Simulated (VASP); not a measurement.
Calculation: PBEsol GGA, VASP's PBE PAW potentials (set 64) (plane waves; VASP).

VASP ran on this input.

**POSCAR**
```
InSe
1
    4.0053735312     0.0000000000     0.0000000000
   -2.0026867655     3.4687553704     0.0000000000
    0.0000000000     0.0000000000    16.9830451255
In Se
4 4
Direct
  0.3333330000   0.6666670000   0.3317023471
  0.6666670000   0.3333330000   0.6682976529
  0.6666670000   0.3333330000   0.8317023471
  0.3333330000   0.6666670000   0.1682976529
  0.3333330000   0.6666670000   0.5926921960
  0.6666670000   0.3333330000   0.4073078040
  0.6666670000   0.3333330000   0.0926921960
  0.3333330000   0.6666670000   0.9073078040
```

**INCAR**
```
SYSTEM  =  InSe
PREC  =  Accurate; ENCUT  =  400; LREAL  =  F
LASPH  =  T
EDIFF  =  1E-7; NELM  =  100; ALGO  =  Normal
LMAXMIX  =  4
ISMEAR  =  -5
GGA  =  PS
ISIF  =  2
LWAVE  =  F; LCHARG  =  T; LORBIT  =  11
NEDOS  =  601
LEFG  =  T
```

### KPOINTS
```
K-points
0
Gamma
 7 7 2
```

POTCAR, in this order: In_d Se (PBE.64 set). Program: vasp_std.

What VASP printed:

File OSZICAR:
```
       N       E                     dE             d eps       ncg     rms          rms(c)
DAV:   1     0.709797311932E+03    0.70980E+03   -0.29835E+04  1448   0.156E+03
DAV:   2     0.734520702644E+02   -0.63635E+03   -0.62241E+03  1458   0.428E+02
DAV:   3    -0.257783288383E+02   -0.99230E+02   -0.96821E+02  1741   0.188E+02
DAV:   4    -0.319043157442E+02   -0.61260E+01   -0.60868E+01  1728   0.464E+01
DAV:   5    -0.321159579186E+02   -0.21164E+00   -0.21151E+00  1819   0.843E+00    0.992E+00
DAV:   6    -0.312515871174E+02    0.86437E+00   -0.17163E+00  1865   0.178E+01    0.566E+00
DAV:   7    -0.311978930152E+02    0.53694E-01   -0.94775E-01  2107   0.623E+00    0.135E+00
DAV:   8    -0.311889226492E+02    0.89704E-02   -0.10502E-01  2083   0.325E+00    0.104E+00
DAV:   9    -0.311893736036E+02   -0.45095E-03   -0.16383E-02  1809   0.535E-01    0.431E-01
DAV:  10    -0.311892708671E+02    0.10274E-03   -0.17515E-03  2070   0.478E-01    0.177E-01
DAV:  11    -0.311894311634E+02   -0.16030E-03   -0.66169E-04  1878   0.160E-01    0.363E-02
DAV:  12    -0.311894289794E+02    0.21840E-05   -0.53158E-05  2227   0.383E-02    0.283E-02
DAV:  13    -0.311894343778E+02   -0.53984E-05   -0.19883E-05  1978   0.253E-02    0.158E-02
DAV:  14    -0.311894350222E+02   -0.64437E-06   -0.24997E-06  1868   0.126E-02    0.319E-03
DAV:  15    -0.311894352519E+02   -0.22973E-06   -0.48043E-07  1222   0.461E-03    0.115E-03
DAV:  16    -0.311894351933E+02    0.58661E-07   -0.11320E-07  1135   0.386E-03
   1 F= -.31189435E+02 E0= -.31189435E+02  d E =0.000000E+00
```

### OUTCAR
```
------------------------ aborting loop because EDIFF is reached ----------------------------------------
  FORCE on cell =-STRESS in cart. coord.  units (eV):
  Direction    XX          YY          ZZ          XY          YZ          ZX
  --------------------------------------------------------------------------------------
  Total       -0.0463276     -0.0463276     -0.0783184     -0.0000000      0.0000000      0.0000000
  in kB       -0.3145708     -0.3145708     -0.5317925     -0.0000000      0.0000000      0.0000000
  external PRESSURE =      -0.3869780 kB  Pullay stress =       0.0000000 kB
  volume of cell :      235.96
      direct lattice vectors                 reciprocal lattice vectors
     4.005373531  0.000000000  0.000000000     0.249664605  0.144143921  0.000000000
    -2.002686766  3.468755370  0.000000000     0.000000000  0.288287842  0.000000000
     0.000000000  0.000000000 16.983045125     0.000000000  0.000000000  0.058882255
 POSITION                                       TOTAL-FORCE (eV/Angst)
 -----------------------------------------------------------------------------------
     -0.00000      2.31250      5.63332         0.000000     -0.000000      0.018021
      2.00269      1.15625     11.34973        -0.000000      0.000000     -0.018021
      2.00269      1.15625     14.12484        -0.000000      0.000000      0.018021
     -0.00000      2.31250      2.85821         0.000000     -0.000000     -0.018021
     -0.00000      2.31250     10.06572        -0.000000      0.000000      0.014643
      2.00269      1.15625      6.91733         0.000000     -0.000000     -0.014643
      2.00269      1.15625      1.57420        -0.000000     -0.000000      0.014643
     -0.00000      2.31250     15.40885         0.000000      0.000000     -0.014643
 -----------------------------------------------------------------------------------
    total drift:                               -0.000761      0.000186      0.000015
  FREE ENERGIE OF THE ION-ELECTRON SYSTEM (eV)
  ---------------------------------------------------
  free  energy   TOTEN  =       -31.1894351933 eV

  energy  without entropy=      -31.1894351933  energy(sigma->0) =      -31.18943519

 total charge

# of ion       s       p       d       tot
------------------------------------------
    1        0.858   0.675   9.885  11.418
    2        0.858   0.675   9.885  11.418
    3        0.858   0.675   9.885  11.418
    4        0.858   0.675   9.885  11.418
    5        1.475   2.323   0.023   3.821
    6        1.475   2.323   0.023   3.821
    7        1.475   2.323   0.023   3.821
    8        1.475   2.323   0.023   3.821
--------------------------------------------------
tot          9.332  11.992  39.631  60.955

 Electric field gradients after diagonalization (V/A^2)
 (convention: |V_zz| > |V_xx| > |V_yy|)
----------------------------------------------------------------------
 ion       V_xx      V_yy      V_zz     asymmetry (V_yy - V_xx)/ V_zz
----------------------------------------------------------------------
   1      54.974    54.967  -109.941       0.000
   2      54.974    54.967  -109.941       0.000
   3      54.974    54.967  -109.941       0.000
   4      54.974    54.967  -109.941       0.000
   5      30.283    30.282   -60.565       0.000
   6      30.283    30.282   -60.565       0.000
   7      30.283    30.282   -60.565       0.000
   8      30.283    30.282   -60.565       0.000
```
(Selected blocks of OUTCAR.)

**OUTCAR**
```
 val. band max:        3.8145419592   @ k =   0.0000   0.0000   0.0000

 cond. band min:       4.2390582285   @ k =   0.0000   0.0000   0.0000


 Fermi energy:         3.8380010704

 k-point     1 :       0.0000    0.0000    0.0000
  band No.  band energies     occupation
      1     -10.8712      2.00000
      2     -10.8707      2.00000
      3     -10.6723      2.00000
      4     -10.6723      2.00000
      5     -10.6720      2.00000
      6     -10.6720      2.00000
      7     -10.5825      2.00000
      8     -10.5825      2.00000
      9     -10.5824      2.00000
     10     -10.5824      2.00000
     11     -10.5741      2.00000
     12     -10.5741      2.00000
     13     -10.5740      2.00000
     14     -10.5740      2.00000
     15     -10.3886      2.00000
     16     -10.3886      2.00000
     17     -10.3884      2.00000
     18     -10.3884      2.00000
     19     -10.3835      2.00000
     20     -10.3760      2.00000
     21      -9.6409      2.00000
     22      -9.4883      2.00000
     23      -9.4139      2.00000
     24      -9.2534      2.00000
     25      -2.4982      2.00000
     26      -2.1885      2.00000
     27      -0.4203      2.00000
     28       0.4025      2.00000
     29       2.3383      2.00000
     30       2.5370      2.00000
     31       2.5370      2.00000
     32       2.6124      2.00000
     33       2.6125      2.00000
     34       2.7013      2.00000
     35       2.7014      2.00000
     36       2.7807      2.00000
     37       2.7807      2.00000
     38       3.8145      2.00000
     39       4.2391      0.00000
     40       5.5025      0.00000
     41       5.9274      0.00000
     42       5.9337      0.00000
     43       8.0923      0.00000
     44       8.1073      0.00000
     45       8.2164      0.00000

 k-point     2 :       0.1429    0.0000    0.0000
  band No.  band energies     occupation
      1     -10.8729      2.00000
      2     -10.8727      2.00000
      3     -10.7467      2.00000
...
```

Without a dispersion term in the relaxation, distances and binding between the weakly bound layers, chains or molecules are unreliable, and so is what depends on them. Unless said otherwise, spin-orbit coupling is left out, though it shifts the bands of the heavy elements here.

The structure comes from a computed database's InSe entry (P6_3/mmc). It was relaxed first.
